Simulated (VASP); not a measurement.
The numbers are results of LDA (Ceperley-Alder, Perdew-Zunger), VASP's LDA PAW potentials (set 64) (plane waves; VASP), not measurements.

VASP ran on this input.

INCAR:
```
SYSTEM = CsH
PREC = Accurate; ENCUT = 300; LREAL = .FALSE.
LASPH = .TRUE.
EDIFF = 1E-6; NELM = 100; ALGO = Normal
LMAXMIX = 4
ISMEAR = 0; SIGMA = 0.01
ISIF = 2
LWAVE = .FALSE.; LCHARG = .FALSE.
```

### KPOINTS
```
Automatic mesh
0
Gamma
1 1 1
0 0 0
```

POSCAR:
```
CsH
1
    3.8145920000     0.0000000000     0.0000000000
    0.0000000000     3.8145920000     0.0000000000
    0.0000000000     0.0000000000     3.8145920000
Cs H
1 1
Direct
  0.0000000000   0.0000000000   0.0000000000
  0.5000000000   0.5000000000   0.5000000000
```

POTCAR, in this order: Cs_sv H (LDA.64 set). Program: vasp_std.

At this cut-off the stress carries a Pulay error, which pulls relaxed volumes low.

Q: Estimate the energy per atom (σ→0), pressure.

A: 
```json
{
 "energy per atom (σ→0)": "-2.067 eV/atom",
 "pressure": "14.16 GPa"
}
```

### OSZICAR
```
...
DAV:   5    -0.430721203834E+01   -0.16541E-05   -0.16542E-05    18   0.392E-02    0.188E+00
DAV:   6    -0.416047780622E+01    0.14673E+00   -0.24295E-01    18   0.142E+00    0.898E-01
DAV:   7    -0.413062848944E+01    0.29849E-01   -0.15418E-01    20   0.130E+00    0.333E-01
DAV:   8    -0.413304081919E+01   -0.24123E-02   -0.17853E-03    18   0.380E-01    0.290E-02
DAV:   9    -0.413304980562E+01   -0.89864E-05   -0.81949E-05    18   0.547E-02    0.119E-02
DAV:  10    -0.413304959168E+01    0.21395E-06   -0.14856E-05    20   0.249E-02    0.420E-03
DAV:  11    -0.413304996642E+01   -0.37474E-06   -0.57123E-07    11   0.569E-03
   1 F= -.41330500E+01 E0= -.41330500E+01  d E =-.246824E-62
```

The structure comes from a computed database's CsH entry (Pm-3m); how it stands against other phases isn't given here. The cell was not relaxed at this level. The k-mesh is coarse (spacing up to 1.65 per Å, 2π included), so the numbers may not be converged in it. The run is one of a series of settings (KPOINTS 1×1×1 Γ-centred mesh against the base run), some of them coarse on purpose.
